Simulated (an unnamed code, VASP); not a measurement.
# Nb2SbN: VASP beside the unnamed code

One calculation is typed for both programs; each brings its own data sets and cutoff. How far apart do they land? The cell is invented: As first built, before any earlier steps moved the atoms (in the runner's words): it takes the HfN structure with some of its atoms replaced by other elements, volume scaled by an estimate. It may not be a known or stable phase. The cell is taken from a series of VASP runs on this material, whose earlier steps may have relaxed, scaled or displaced it; both programs get it as it stands.

Main program and level: unnamed code; plane waves, with VASP 6.6.1 beside it; relaxation of cell and atoms at PBEsol.

## (1) The starting structure

Symmetry: R-3m, No. 166, trigonal system. The conventional cell has a = 3.275 Å, b = 3.275 Å, c = 19.902 Å, α = 90.00°, β = 90.00°, γ = 120.00°. Sb has 6 Nb at 2.95 Å and 6 Sb at 3.27 Å nearest. Nearest to Nb lie 3 N at 2.16 Å. N has 6 Nb at 2.16 Å nearest. As first built, before any earlier steps moved the atoms (in the runner's words): sites of the HfN structure (space group 225) filled with other elements, volume scaled by an estimate. Farther neighbours and most contacts between anions are not listed.

Structure file:

```xyz
4
Lattice="1.6375 0.9454 6.6339 -1.6375 0.9454 6.6339 0.0000 -1.8908 6.6339" Properties=species:S:1:pos:R:3 pbc="T T T"
Sb    0.0000    0.0000    9.9508
Nb    0.0000    0.0000   14.3179
Nb    0.0000    0.0000    5.5837
N     0.0000    0.0000    0.0000
```

## (2) VASP: relaxation of cell and atoms, PBEsol

The relaxed volume is the usual yardstick between codes: its relative difference is about their pressure difference at one cell divided by the bulk modulus.

Lines of VASP's logs that name or quote its potential files are left out.

The input, INCAR:

```
SYSTEM = Nb2SbN
PREC = Accurate
ENCUT = 520
EDIFF = 1E-06
NELM = 100
ISMEAR = 0
SIGMA = 0.05
LREAL = .FALSE.
ALGO = Normal
GGA = PS
NBANDS = 24
LORBIT = 11
LWAVE = .FALSE.
LCHARG = .FALSE.
KPAR = 2
IBRION = 2
NSW = 60
ISIF = 3
EDIFFG = -0.01
```

The input, POSCAR:

```
Nb2SbN
1.0
    1.6374627700      0.9453895700      6.6338621700
   -1.6374627700      0.9453895700      6.6338621700
    0.0000000000     -1.8907791500      6.6338621700
Sb Nb N
1 2 1
Direct
    0.5000000000      0.5000000000      0.5000000000
    0.7194340750      0.7194340750      0.7194340750
    0.2805659250      0.2805659250      0.2805659250
    0.0000000000      0.0000000000      0.0000000000
```

The input, KPOINTS:

```
Automatic mesh
0
Gamma
7 7 7
0 0 0
```

The projector-augmented-wave data sets are Sb, Nb_sv and N (PBE family, release 64).

On the command line:

```bash
$ mpirun -np 2 vasp_std
```

Numbers of over 12 decimals in the logs are rounded to 6 here.

The program printed:

```text
[banner, memory and clock lines left out]
running    2 mpi-ranks, on    1 nodes
 distrk:  each k-point on    1 cores,    2 groups
 distr:  one band on    1 cores,    1 groups

 POSCAR found type information on POSCAR SbNbN
 POSCAR found :  3 types and       4 ions
|                                                                             |
|               ----> ADVICE to this user running VASP <----                  |
|                                                                             |
|     You enforced a specific xc type in the INCAR file but a different       |
|     [... a line on the potential file left out ...]
|     I HOPE YOU KNOW WHAT YOU ARE DOING!                                     |
|                                                                             |

 LDA part: xc-table for (Slater+PW92), standard interpolation
 POSCAR, INCAR and KPOINTS ok, starting setup
 FFT: planning ... GRIDC
 FFT: planning ... GRID_SOFT
 FFT: planning ... GRID
 WAVECAR not read
 entering main loop
       N       E                     dE             d eps       ncg     rms          rms(c)
DAV:   1     0.384922664134E+03    0.38492E+03   -0.18837E+04  2120   0.149E+03
DAV:   2    -0.904657557672E+01   -0.39397E+03   -0.38296E+03  2720   0.550E+02
DAV:   3    -0.390820013761E+02   -0.30035E+02   -0.29609E+02  3608   0.121E+02
DAV:   4    -0.413736041863E+02   -0.22916E+01   -0.22808E+01  3344   0.295E+01
DAV:   5    -0.414472378978E+02   -0.73634E-01   -0.73597E-01  3456   0.507E+00    0.148E+01
DAV:   6    -0.380430728244E+02    0.34042E+01   -0.21464E+01  3168   0.303E+01    0.583E+00
DAV:   7    -0.378295132618E+02    0.21356E+00   -0.17073E+00  3240   0.935E+00    0.316E+00
DAV:   8    -0.378078672994E+02    0.21646E-01   -0.41066E-01  3096   0.353E+00    0.106E+00
DAV:   9    -0.377998169228E+02    0.80504E-02   -0.59466E-02  3968   0.167E+00    0.415E-01
DAV:  10    -0.378002862434E+02   -0.46932E-03   -0.68296E-03  2928   0.647E-01    0.163E-01
DAV:  11    -0.378000935868E+02    0.19266E-03   -0.20827E-03  3328   0.339E-01    0.353E-02
DAV:  12    -0.378000780429E+02    0.15544E-04   -0.16930E-04  3032   0.129E-01    0.146E-02
DAV:  13    -0.378000811066E+02   -0.30638E-05   -0.12876E-05  3040   0.280E-02    0.386E-03
DAV:  14    -0.378000807746E+02    0.33203E-06   -0.62374E-07  1920   0.871E-03
   1 F= -.37800081E+02 E0= -.37798705E+02  d E =-.378001E+02
[...]
2 F= -.37800934E+02 E0= -.37799395E+02  d E =-.853714E-03
[...]
3 F= -.37801452E+02 E0= -.37799958E+02  d E =-.137163E-02
[...]
4 F= -.37801887E+02 E0= -.37800349E+02  d E =-.434339E-03
 trial-energy change:   -0.000434  1 .order   -0.000447   -0.001800    0.000906
 step:   0.6085(harm=  0.6143)  dis= 0.00364  next Energy=   -37.802042 (dE=-0.589E-03)
 bond charge predicted
       N       E                     dE             d eps       ncg     rms          rms(c)
DAV:   1    -0.378029434792E+02   -0.10569E-02   -0.64346E-02  2784   0.274E+00    0.260E-01
DAV:   2    -0.378022196061E+02    0.72387E-03   -0.77252E-03  3040   0.826E-01    0.877E-02
DAV:   3    -0.378020477949E+02    0.17181E-03   -0.46996E-04  3288   0.169E-01    0.386E-02
DAV:   4    -0.378020388496E+02    0.89453E-05   -0.25126E-04  4016   0.969E-02    0.308E-02
DAV:   5    -0.378020442996E+02   -0.54501E-05   -0.83298E-06  2816   0.232E-02    0.183E-02
DAV:   6    -0.378020479586E+02   -0.36590E-05   -0.24498E-05  3856   0.294E-02    0.255E-03
DAV:   7    -0.378020480215E+02   -0.62950E-07   -0.78480E-07  1736   0.814E-03
   5 F= -.37802048E+02 E0= -.37800509E+02  d E =-.595620E-03
 curvature:  -0.44 expect dE=-0.121E-05 dE for cont linesearch -0.461E-07
 trial: gam= 0.02119 g(F)=  0.682E-06 g(S)=  0.205E-05 ort =-0.171E-04 (trialstep = 0.861E+00)
 search vector abs. value=  0.326E-05
 reached required accuracy - stopping structural energy minimisation
```

Parts of OUTCAR (step 2):

```text
ion  position               nearest neighbor table
   1  0.500  0.500  0.500-   3 2.95   3 2.95   2 2.95   2 2.95   3 2.95   2 2.95
   2  0.719  0.719  0.719-   4 2.16   4 2.16   4 2.16   3 2.83   3 2.83   3 2.83   1 2.95   1 2.95
                             1 2.95
   3  0.281  0.281  0.281-   4 2.16   4 2.16   4 2.16   2 2.83   2 2.83   2 2.83   1 2.95   1 2.95
                             1 2.95
   4  0.000  0.000  0.000-   2 2.16   2 2.16   3 2.16   3 2.16   2 2.16   3 2.16

  LATTYP: Found a trigonal (rhomboedric) cell.
 ALAT       =     6.8980557444
 COS(alpha) =     0.8873011546

 Subroutine GETGRP returns: Found 12 space group operations
 (whereof 12 operations were pure point group operations)

The static configuration has the point symmetry D_3d.

 Found     44 irreducible k-points:

   k-points           NKPTS =     44   k-points in BZ     NKDIM =     44   number of bands    NBANDS=     24

   dimension x,y,z NGX =    54 NGY =   54 NGZ =   54
   dimension x,y,z NGXF=   108 NGYF=  108 NGZF=  108

   ENCUT  =  520.0 eV  38.22 Ry    6.18 a.u.  12.83 12.83 12.83*2*pi/ulx,y,z

   NELECT =      36.0000    total number of electrons

 k-points in reciprocal lattice and weights: Automatic mesh
   0.00000000  0.00000000  0.00000000       0.003
   0.14285714  0.00000000  0.00000000       0.017
   0.28571429  0.00000000  0.00000000       0.017
   0.42857143 -0.00000000  0.00000000       0.017
   0.14285714  0.14285714  0.00000000       0.017
   0.28571429  0.14285714  0.00000000       0.035
   0.42857143  0.14285714 -0.00000000       0.035
  -0.42857143  0.14285714  0.00000000       0.035
  -0.28571429  0.14285714  0.00000000       0.035
[...]
0.42857143  0.42857143  0.42857143       0.006
  -0.42857143  0.42857143  0.42857143       0.017

 average (electrostatic) potential at core
       1 -80.3739       2 -76.7709       3 -76.7709       4 -58.4182

 E-fermi :  12.2022

 k-point     1 :       0.0000    0.0000    0.0000
  band No.  band energies     occupation
    ...
     13       5.4857      2.00000
     14       8.1211      2.00000
     15      10.6157      2.00000
     16      10.6157      2.00000
     17      11.5402      2.00000
     18      12.6995      0.00000
     19      12.6995      0.00000
     20      13.1394      0.00000
     21      13.6637      0.00000
     22      14.0935      0.00000
    ...

 k-point     2 :       0.1429    0.0000    0.0000
  band No.  band energies     occupation
    ...
     14       8.1136      2.00000
     15       9.9494      2.00000
     16      10.7910      2.00000
     17      11.3568      2.00000
     18      11.7263      2.00000
     19      12.6497      0.00000
     20      13.4295      0.00000
     21      14.1270      0.00000
     22      14.2015      0.00000
     23      15.0309      0.00000
    ...

 k-point     3 :       0.2857    0.0000    0.0000
  band No.  band energies     occupation
    ...
     14       8.2063      2.00000
     15       8.9800      2.00000
     16       9.4276      2.00000
     17      11.2157      2.00000
     18      11.4145      2.00000
     19      13.3006      0.00000
     20      13.4085      0.00000
     21      13.5076      0.00000
     22      14.1356      0.00000
     23      15.5315      0.00000
    ...

  Total        0.0090434      0.0090434     -0.0024696      0.0000000      0.0000000     -0.0000000
  in kB        0.2354555      0.2354555     -0.0642980      0.0000000      0.0000000     -0.0000000
  external PRESSURE =       0.1355377 kB  Pullay stress =       0.0000000 kB

  energy-cutoff  :      520.00
  volume of cell :       61.54
      direct lattice vectors                 reciprocal lattice vectors
     1.635098916  0.944024798  6.644377527     0.305791897  0.176549034  0.050167729
    -1.635098916  0.944024798  6.644377527    -0.305791897  0.176549034  0.050167729
    -0.000000000 -1.888049607  6.644377527     0.000000000 -0.353098068  0.050167729

 POSITION                                       TOTAL-FORCE (eV/Angst)
 -----------------------------------------------------------------------------------
     -0.00000     -0.00000      9.96657         0.000000      0.000000      0.000000
     -0.00000     -0.00000     14.34998        -0.000000     -0.000000      0.002658
     -0.00000     -0.00000      5.58316         0.000000      0.000000     -0.002658
     -0.00000      0.00000      0.00000        -0.000000      0.000000      0.000000
 -----------------------------------------------------------------------------------
    total drift:                               -0.000000     -0.000000     -0.000000

  FREE ENERGIE OF THE ION-ELECTRON SYSTEM (eV)
  ---------------------------------------------------
  free  energy   TOTEN  =       -37.8020480215 eV

  energy  without entropy=      -37.7989690009  energy(sigma->0) =      -37.80050851

 reached required accuracy - stopping structural energy minimisation

 total charge
# of ion       s       p       d       tot
------------------------------------------
    1        1.125   1.299   0.074   2.498
    2        2.145   6.026   2.572  10.742
    3        2.145   6.026   2.572  10.742
    4        1.241   2.464   0.000   3.705
--------------------------------------------------
tot          6.656  15.814   5.217  27.687

[... 3 further parts left out ...]
```

CONTCAR:

```
Nb2SbN
   1.00000000000000
     1.6350989160480454    0.9440247982741606    6.6443775272999650
    -1.6350989160480454    0.9440247982741606    6.6443775272999650
    -0.0000000000000000   -1.8880496065496641    6.6443775273022183
  Sb              Nb              N
     1     2     1
Direct
     0.5000000000000000    0.5000000000000000    0.5000000000000000
     0.7199057597415052    0.7199057597415052    0.7199057597415039
     0.2800942402584950    0.2800942402584950    0.2800942402584960
     0.0000000000000000    0.0000000000000000    0.0000000000000000
```

(Continued in part 2 of 2.)

[Lines on the potential files, build, host, timing and source positions are cut from VASP's logs without a mark.]

[Logs are printed without paths, hosts, clocks, repeated set-up lines and the standing remarks that a program may print on its own settings, such as how far it seeks lower states.]

[Hosts, paths, dates, database ids (printed as entryN), source tags and the programs' standing remarks are cut or masked in the printed files.]
